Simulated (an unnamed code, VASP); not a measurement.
# InSe (In2Se2 3 layers, AA'): VASP beside the unnamed code

Wanted: the spread between two codes on one cell, functional and k mesh. Of the first pair: The structure shown is the start of the unnamed-code relaxation below; VASP solves that cell, so the two are compared at the walk's first step.

Main program and level: unnamed code; plane waves, with VASP 6.6.1 beside it; PBE with D3(BJ).

## 1. Set-up

The cell holds 12 atoms: 6 Se and 6 In. Cell: a = 4.134 Å, b = 4.134 Å, c = 74.229 Å, α = 90.0°, β = 90.0°, γ = 120.0°. Vacuum lies along c.

## 2. The unnamed code: relaxation, PBE with D3(BJ)

The unnamed code runs on its default PAW (the set named soft_2) files.

The two programs are compared at the cell with which this relaxation starts, whose forces are those of its first step.

input.yaml reads:

```yaml
crystal:
  lattice:
    - [4.134, 0.0, 0.0]
    - [-2.067, 3.5801490192, 0.0]
    - [0.0, 0.0, 74.2287283935]
  atoms:
    - { symbol: Se, position: [0.3333333333, 0.6666666667, 0.3543102592] }
    - { symbol: In, position: [0.0, 0.0, 0.3698225111] }
    - { symbol: In, position: [0.0, 0.0, 0.4080826304] }
    - { symbol: Se, position: [0.3333333333, 0.6666666667, 0.4235948823] }
    - { symbol: Se, position: [0.0, 0.0, 0.4653576885] }
    - { symbol: In, position: [0.3333333333, 0.6666666667, 0.4808699404] }
    - { symbol: In, position: [0.3333333333, 0.6666666667, 0.5191300596] }
    - { symbol: Se, position: [0.0, 0.0, 0.5346423115] }
    - { symbol: Se, position: [0.3333333333, 0.6666666667, 0.5764051177] }
    - { symbol: In, position: [0.0, 0.0, 0.5919173696] }
    - { symbol: In, position: [0.0, 0.0, 0.6301774889] }
    - { symbol: Se, position: [0.3333333333, 0.6666666667, 0.6456897408] }
  periodic: [true, true, false]
kpoints:
  mp_grid: { grid: [12, 12, 1] }
hamiltonian:
  xc: pbe
  dispersion: d3bj
scf:
  occupations: { method: fermi_dirac, width: 0.05 }
  convergence: { dr2_threshold: 1.0e-09 }
relax:
  f_tol: 0.004
  max_steps: 90
  cell: {}
output:
  write_potential: true
  write_density: true
  volumetric_format: npy
```

Command:

```
$ dft run input.yaml --threads 4 --pin off --max-ram 16384MiB --backend cpu --events-out ev --progress --plain --runs-dir out
```

Numbers of over 12 decimals in the logs are rounded to 6 here.

The log of the run:

```text
Warning: relax.cell: scf.convergence.dr2_threshold = 1e-9 eV is looser than the 1.19954841783e-10 eV advised for a relaxation that steers and ends on the stress (1e-10 eV for each atom of the cell: 12, times the square of relax.cell.stress_2d_tol = 0.05 N/m over 31.6 Å (the atoms' height at the walk's start and 5 Å past either face), 1.581e-2 GPa, over a crystal's default 0.05). What an SCF threshold leaves in a stress goes as its square root, and in the free energy as the threshold itself, and one threshold admits the most on a small cell: [figures from the program's tests cut] Set scf.convergence.dr2_threshold to 1.19954841783e-10 eV or tighter. [rest of the remark cut]
Engine: dft, aarch64-unknown-linux-gnu
Pseudopotentials: kind: paw
Pseudopotential: Se, paw, valence charge 16, recommended cutoff 420 eV (normal), Se.paw
Pseudopotential: In, paw, valence charge 13, recommended cutoff 420 eV (normal), In.paw
Functional definition: PBE
  parameter kappa = 0.804
  parameter beta = 0.066725
  exchange = pbe_x(kappa = kappa, mu = beta*pi^2/3)
  correlation = pbe_c(beta = beta)
Crystal: 12 atoms, lattice volume = 1098.610 Å³
Basis set: ecut = 420 eV, 21165 PW (Γ), exchange–correlation on 60×60×1000 points (8 copies of the dense FFT grid, shifted against one another)
Bands: 105, of which v1, the nominal top of the filled ones, is band 87 counted from 1 (86 counted from 0)
Symmetry: 12 space group operations
Space group: P-6m2 (ITA 187), of the structure as read, at distance tolerance 1.0e-4 Å
k-points: 19 of 144 (time reversal used)
Non-local potential: Se, projectors of the file, l = 0: 2, l = 1: 2, l = 2: 3, l = 3: 1
Non-local potential: In, projectors of the file, l = 0: 2, l = 1: 2, l = 2: 2, l = 3: 2
PAW form: soft (Blöchl's): semilocal exchange-correlation on the pseudo side does not see the compensation charge
PAW one-centre angular grid: Se, 590 points (default); XC on 64 Gauss nodes
PAW one-centre angular grid: In, 590 points (default); XC on 64 Gauss nodes
Initial density: superposition of atomic densities (neutral atoms: chi_scale 0, normalization atom), corrected by the library's trained network
Initial wavefunctions: pseudopotential atomic-orbital guess
Functional: x = pbe(κ = 0.804, μ = 0.219515), c = pbe(β = 0.066725)
SCF iter   1: F=—  HF=-66410.740153 eV  |F-HF|=—  |Δ(HF+E_count)|=         —  Δρ=1.11e-3  dr2=4.83e-2  ethr=1.77e-3  ⟨swp⟩=8.9  Hψ=9358  notcnv=0  defer=44
preconditioner: auto → LDOS  [insulator: Δε(μ)=0.329 eV  Ē_g=13.868 eV  σ=0.050 eV  W_gap=0.88  n_scr=184 (ndim 8)  ℏωp=12.0 eV  f_vac=0.665  D(μ)=0.06/eV (n_scr^D=2)  ε∞_Penn≈1.7  β→1.0]
SCF iter   2: F=—  HF=-66410.797395 eV  |F-HF|=—  |Δ(HF+E_count)|=   5.72e-2  Δρ=2.08e-3  dr2=3.80e-1  ethr=2.78e-5  ⟨swp⟩=3.6  Hψ=4783  notcnv=0  defer=201
SCF iter   3: F=—  HF=-66410.737556 eV  |F-HF|=—  |Δ(HF+E_count)|=   5.98e-2  Δρ=3.20e-4  dr2=8.79e-3  ethr=2.78e-5  ⟨swp⟩=3.0  Hψ=3281  notcnv=0  defer=201
SCF iter   4: F=—  HF=-66410.736354 eV  |F-HF|=—  |Δ(HF+E_count)|=   1.20e-3  Δρ=1.46e-4  dr2=2.09e-3  ethr=5.05e-6  ⟨swp⟩=3.0  Hψ=2951  notcnv=0  defer=201
SCF iter   5: F=—  HF=-66410.736063 eV  |F-HF|=—  |Δ(HF+E_count)|=   2.91e-4  Δρ=3.71e-5  dr2=3.72e-5  ethr=1.20e-6  ⟨swp⟩=2.9  Hψ=2795  notcnv=0  defer=201
SCF iter   6: F=—  HF=-66410.736051 eV  |F-HF|=—  |Δ(HF+E_count)|=   1.20e-5  Δρ=1.55e-5  dr2=4.92e-6  ethr=2.14e-8  ⟨swp⟩=3.5  Hψ=4582  notcnv=0  defer=201
SCF iter   7: F=—  HF=-66410.735982 eV  |F-HF|=—  |Δ(HF+E_count)|=   6.93e-5  Δρ=6.59e-6  dr2=1.76e-6  ethr=2.83e-9  ⟨swp⟩=2.6  Hψ=3153  notcnv=0  defer=201
SCF iter   8: F=—  HF=-66410.735982 eV  |F-HF|=—  |Δ(HF+E_count)|=   2.40e-7  Δρ=2.17e-6  dr2=6.41e-8  ethr=1.01e-9  ⟨swp⟩=2.8  Hψ=2719  notcnv=0  defer=201
SCF iter   9: F=—  HF=-66410.735982 eV  |F-HF|=—  |Δ(HF+E_count)|=   1.07e-7  Δρ=7.58e-7  dr2=8.44e-9  ethr=3.68e-11  ⟨swp⟩=2.9  Hψ=3561  notcnv=0  defer=201
SCF iter  10: F=-66410.735982 eV  HF=-66410.735982 eV  |F-HF|=5.57e-9  |Δ(HF+E_count)|=   1.98e-8  Δρ=2.20e-7  dr2=5.72e-10  ethr=1.00e-12  ⟨swp⟩=8.6  Hψ=14430  notcnv=0
SCF 1 converged in 10 iterations: F = -66410.735982 eV  dr2 = 5.72e-10
  greatest PAW one-centre occupation: 1.000 electrons in one spin orbital (limit 2), on the Se atom at site 7 (counted from 0), in its partial waves of l = 2
[...]
SCF converged after 6 iterations
Free energy (F): -66410.957913 eV
Harris-Foulkes:  -66410.957913 eV  (|F-HF|=4.07e-10)
Internal energy: -66410.957903 eV  (E = F + TS)
E sigma→0 (E₀):  -66410.957908 eV
Entropy (-TS):   -0.000010 eV (-0.001 meV/atom)
Fermi energy:    -5.043698 eV
--- Per-component energies (eV) ---
  E_band       = -4910.027316
  E_kinetic    = 2166.520284
  E_local      = -2017029.956019  (includes V_loc(G=0)·N_el)
  E_nonlocal   = -1371.167894
  E_hartree    = 1006507.460322
  E_xc         = -1915.422969
  E_vxc        = -1182.456005  (∫ρ·V_xc dr)
  E_paw        = -36398.219269  (= ΣΔE_a)
  E_vpaw       = -507.868112  (= ΣTr[D̂ρ^β])
  E_aug_tail   = -0.003458  (compensation charges beyond the density's cutoff)
  E_ewald      = 981633.082401
  E_disp       = -3.251301  (pairwise vdW)
  E_smearing   = -0.000010  (= −TS)
  E_closure    = 0.000000  (closes the sum)
  Σ components = -66410.957913   (vs F -66410.957913, Δ=0.00e0)
--- Forces (eV/Å), atoms counted from 1 ---
  atom   1  Se     0.00000000    -0.00000000    -0.00024093
  atom   2  In     0.00000000     0.00000000    -0.00025174
  atom   3  In    -0.00000000     0.00000000     0.00004372
  atom   4  Se     0.00000000    -0.00000000     0.00022155
  atom   5  Se     0.00000000     0.00000000    -0.00038769
  atom   6  In     0.00000000    -0.00000000    -0.00002426
  atom   7  In     0.00000000    -0.00000000     0.00002426
  atom   8  Se     0.00000000     0.00000000     0.00038769
  atom   9  Se     0.00000000    -0.00000000    -0.00022155
  atom  10  In    -0.00000000     0.00000000    -0.00004372
  atom  11  In     0.00000000     0.00000000     0.00025174
  atom  12  Se     0.00000000    -0.00000000     0.00024093
  max |Σ_I F_I| component: 2.43e-17 eV/Å
--- 2D stress c σ (N/m, compression-positive) ---
       -0.005027      -0.000000      -0.000000
       -0.000000      -0.005027      -0.000000
       -0.000000      -0.000000      -0.000000
  P = ½ c Tr σ = -0.0050 N/m
--- Band table (eV; the first three rows and the last of 19) ---
  k-point 0: bands = [... 83 lower, -6.3476, -6.3476, -6.1188, -5.5713, -4.6814, -4.1778, -3.7199, -3.1373, ... 14 higher]
  k-point 1: bands = [... 83 lower, -6.4158, -6.2879, -5.9444, -5.5220, -4.2396, -3.8844, -3.5056, -2.7756, ... 14 higher]
  k-point 2: bands = [... 83 lower, -6.5962, -6.2032, -5.9010, -5.6102, -3.5978, -3.4345, -3.2344, -2.5962, ... 14 higher]
  k-point 18: bands = [... 83 lower, -7.2995, -6.9926, -6.8902, -6.8440, -3.6635, -3.4565, -3.2452, -2.9404, ... 14 higher]
  the weakly bound empty levels are not read free of the cell's end (no_gap_told)
--- Relaxed structure (8 steps of the walk, 6 accepted, 1 SCFs on fresh bases) ---
  F+E_penalty+E_count = -66410.95791261 eV   max|allowed force component| = 3.877e-4 eV/Å   (the final SCF, on the basis selected at the relaxed cell)
  cell:  # Å, volume = 1044.2169 Å³
    - [4.030362, 0.0, 0]
    - [-2.015181, 3.490396, 0]
    - [0, 0, 74.2287283935]
  atoms:
    - { symbol: Se, position: [0.333333, 0.666667, 0.350754] }
    - { symbol: In, position: [-3.1732572120097634e-19, -2.8390227058030866e-17, 0.368168] }
    - { symbol: In, position: [-4.35129277393272e-19, -2.862583417041546e-17, 0.405814] }
    - { symbol: Se, position: [0.333333, 0.666667, 0.423175] }
    - { symbol: Se, position: [-2.9233793417623457e-19, -2.834025148398138e-17, 0.463834] }
    - { symbol: In, position: [0.333333, 0.666667, 0.481182] }
    - { symbol: In, position: [0.333333, 0.666667, 0.518818] }
    - { symbol: Se, position: [2.9233793417623766e-19, -2.7170899747276438e-17, 0.536166] }
    - { symbol: Se, position: [0.333333, 0.666667, 0.576825] }
    - { symbol: In, position: [4.35129277393272e-19, -2.688531706084237e-17, 0.594186] }
    - { symbol: In, position: [3.1732572120097634e-19, -2.712092417322696e-17, 0.631832] }
    - { symbol: Se, position: [0.333333, 0.666667, 0.649246] }
```

Elapsed: 12 min, on 4 threads of Arm Neoverse V1, shared host; peak memory 3.3 GiB.

Reading the cycles: dr2 is the Hartree energy of the density residual (eV), the measure of convergence; HF is the Harris–Foulkes estimate of the energy, which meets the free energy F at convergence.

(Part 1 of 2 ends here.)

[Lines on the potential files, build, host, timing and source positions are cut from VASP's logs without a mark.]

[Logs are printed without paths, hosts, clocks, repeated set-up lines and the standing remarks that a program may print on its own settings, such as how far it seeks lower states.]

[Hosts, paths, dates, database ids (printed as entryN), source tags and the programs' standing remarks are cut or masked in the printed files.]

[VASP runs that did not converge can be left out without a line of their own.]
